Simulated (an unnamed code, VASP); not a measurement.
# Al38In20P20O57 (amorphous Al2O3 against InP(110), 10.6 A): VASP beside the unnamed code, part 2 of 2

Aim: how closely do two programs agree when they are given the same cell, functional and k mesh? Of the first pair: The structure shown is the start of the unnamed-code relaxation below; VASP solves that cell, so the two are compared at the walk's first step.

VASP 6.6.1 and the unnamed code.

So far. Step 3 (VASP: single point, PBE, start cell, pair 1): The run ends at a pressure of 0.67 GPa, with forces up to 1.1 eV/Å.

### 6. VASP: single point, PBE, cell relaxed in part, pair 2

Level of this step: PBE; plane waves and PAW (In_d, P, Al, O) (VASP).

The same cell, functional, mesh and smearing now go to VASP, with its own data sets.

Input file INCAR:

```
SYSTEM = Al38In20P20O57
PREC = Accurate
ENCUT = 600
EDIFF = 1E-06
NELM = 120
ISMEAR = -1
SIGMA = 0.025
LREAL = Auto
ALGO = Normal
GGA = PE
NBANDS = 502
LORBIT = 11
LWAVE = .FALSE.
LCHARG = .FALSE.
ISIF = 2
LASPH = .TRUE.
GGA_COMPAT = .FALSE.
EFERMI = MIDGAP
```

Input file POSCAR:

```
Al38In20P20O57
1.0
   11.8800000000      0.0000000000      0.0000000000
    0.0000000000      8.4004300000      0.0000000000
    0.0000000000      0.0000000000     21.7512020000
In P Al O
20 20 38 57
Direct
    0.0007200000      0.0353000000      0.3296300000
    0.2188000000      0.7058900000      0.0446800000
    0.2342400000      0.2487200000      0.0633300000
    0.9987200000      0.9924900000      0.1426200000
    0.0031600000      0.4898700000      0.1459800000
    0.2524300000      0.2641100000      0.2428500000
    0.2500400000      0.7554700000      0.2368700000
    0.0073000000      0.5302700000      0.3508200000
    0.2292500000      0.8107900000      0.4293900000
    0.2498100000      0.2971900000      0.4278500000
    0.5064100000      0.0106500000      0.3423000000
    0.7428500000      0.7550400000      0.0466300000
    0.7390300000      0.2424700000      0.0553500000
    0.4920900000      0.0009100000      0.1434800000
    0.4970200000      0.5157000000      0.1365900000
    0.7395900000      0.2670100000      0.2381300000
    0.7511100000      0.7628500000      0.2377000000
    0.4935700000      0.5267500000      0.3359400000
    0.7505100000      0.7777300000      0.4237500000
    0.7364000000      0.2526200000      0.4149000000
    0.1181700000      0.9982600000      0.0398700000
    0.3594600000      0.7576100000      0.1332300000
    0.3797300000      0.2599500000      0.1462600000
    0.1295300000      0.0109400000      0.2358300000
    0.1214700000      0.5086000000      0.2476200000
    0.3815600000      0.2674800000      0.3372600000
    0.3643700000      0.7755400000      0.3364000000
    0.0936200000      0.4648800000      0.0385900000
    0.1006800000      0.0783200000      0.4316500000
    0.1359200000      0.5456700000      0.4606200000
[... 99 atom lines left out ...]
    0.0914500000      0.0480500000      0.6680700000
    0.2090200000      0.0676300000      0.8976000000
    0.3626700000      0.2437200000      0.5080300000
    0.4002200000      0.9750800000      0.9129300000
    0.2423900000      0.5583000000      0.7443500000
    0.4906700000      0.5351200000      0.8932900000
```

Input file KPOINTS:

```
Automatic mesh
0
Gamma
1 1 1
0 0 0
```

The projector-augmented-wave data sets are In_d, P, Al and O (PBE family, release 64).

Command:

```
> export OMP_NUM_THREADS=3
> mpirun -np 1 vasp_gam
```

Output:

```text
[... set-up lines as in an earlier step ...]
 entering main loop
       N       E                     dE             d eps       ncg     rms          rms(c)
DAV:   1     0.140043236038E+05    0.14004E+05   -0.39911E+05  1004   0.210E+03
DAV:   2     0.230478357957E+04   -0.11700E+05   -0.11212E+05  1068   0.574E+02
DAV:   3    -0.555944853411E+03   -0.28607E+04   -0.26630E+04  1076   0.268E+02
DAV:   4    -0.945742885917E+03   -0.38980E+03   -0.38221E+03  1416   0.984E+01
[...]
DAV:  19    -0.846822852140E+03    0.42157E-05   -0.29186E-05  1128   0.126E-02    0.868E-03
DAV:  20    -0.846822853009E+03   -0.86913E-06   -0.18263E-05  1056   0.761E-03    0.337E-03
DAV:  21    -0.846822853296E+03   -0.28722E-06   -0.20526E-06   776   0.323E-03
   1 F= -.84682285E+03 E0= -.84682285E+03  d E =-.438328E-05
```

From OUTCAR (step 6):

```text
  Total        3.8123179    -15.8972809     -1.6925688     -4.4290900    -13.0211456     -6.3257972
  in kB        2.8138340    -11.7336252     -1.2492682     -3.2690674     -9.6107782     -4.6690081
  external PRESSURE =      -3.3896865 kB  Pullay stress =       0.0000000 kB

 POSITION                                       TOTAL-FORCE (eV/Angst)
 -----------------------------------------------------------------------------------
      0.00855      0.29654      7.16985        -0.011261      0.002847      0.004801
      2.59934      5.92978      0.97184        -0.019903     -0.007609      0.012602
      2.78277      2.08935      1.37750         0.016391      0.005675      0.002765
[...]
10.70269      6.80502     15.60105         0.022098      0.002026     -0.009602
      9.17207      7.16893     19.33073        -0.050224     -0.005379      0.001879
      0.81497      0.83912     18.98510         0.002724      0.010688     -0.000301
      6.29592      3.18628     20.64733         0.010546      0.012285      0.022338
     11.80765      5.93910     19.05210         0.004853      0.016618     -0.020878
      4.02328      4.23852     19.77946         0.011304      0.034840      0.006473
      4.90478      5.76866     14.56634         0.001478     -0.005635     -0.000978
     10.41508      6.91624     13.77330         0.002686     -0.004109     -0.002249
     10.41151      6.10132     10.86081        -0.004538     -0.004861     -0.010943
     11.72794      7.80602     19.38293        -0.012498     -0.007466      0.017245
[...]
-----------------------------------------------------------------------------------
    total drift:                               -0.058209      0.006930      0.019063

  FREE ENERGIE OF THE ION-ELECTRON SYSTEM (eV)
  ---------------------------------------------------
  free  energy   TOTEN  =      -846.8228532959 eV

  energy  without entropy=     -846.8228489126  energy(sigma->0) =     -846.82285110

[... 1 part as in an earlier step ...]

[... 2 further parts left out ...]
[key lines of the parts left out:]
E-fermi :   5.9707
```

The run ends at a pressure of -0.34 GPa, with forces up to 0.10 eV/Å.

### 7. Differences

What differs besides the data sets and the points named for the pairs above, as far as they apply: the cutoff is 420 eV in the unnamed code and 600 eV in VASP (PREC = Accurate, projectors in real space). Total energies have different zeros and are not compared.

Both answers:

```csv
quantity,unnamed code,VASP,difference
pressure (GPa),-0.18,-0.34,+0.16
gap on the k mesh (eV),0.640,0.636,+0.004
```

The largest component of a force difference here is 37 meV/Å. A gap on the mesh is an upper bound, since the band edges may lie between its points.

### 8. What came out

```yaml
r_m_s_force_difference_single_point_pbe_start_cell_pair_1: 11 meV/Å
difference_in_gap_on_the_k_mesh_single_point_pbe_cell_relaxed_in_part_pair_2: 0.0037 eV
r_m_s_force_difference_single_point_pbe_cell_relaxed_in_part_pair_2: 9.8 meV/Å
```

The r.m.s. force difference is 11 meV/Å (single point, PBE, start cell, pair 1), within the 12 meV/Å picked in this series as the mark of a large difference. Such differences can come from data sets, numerical settings and the points named under the comparisons, not from the functional's error against experiment.

[Lines on the potential files, build, host, timing and source positions are cut from VASP's logs without a mark.]

[Logs are printed without paths, hosts, clocks, repeated set-up lines and the standing remarks that a program may print on its own settings, such as how far it seeks lower states.]

[Hosts, paths, dates, database ids (printed as entryN), source tags and the programs' standing remarks are cut or masked in the printed files.]

[VASP runs that did not converge can be left out without a line of their own.]
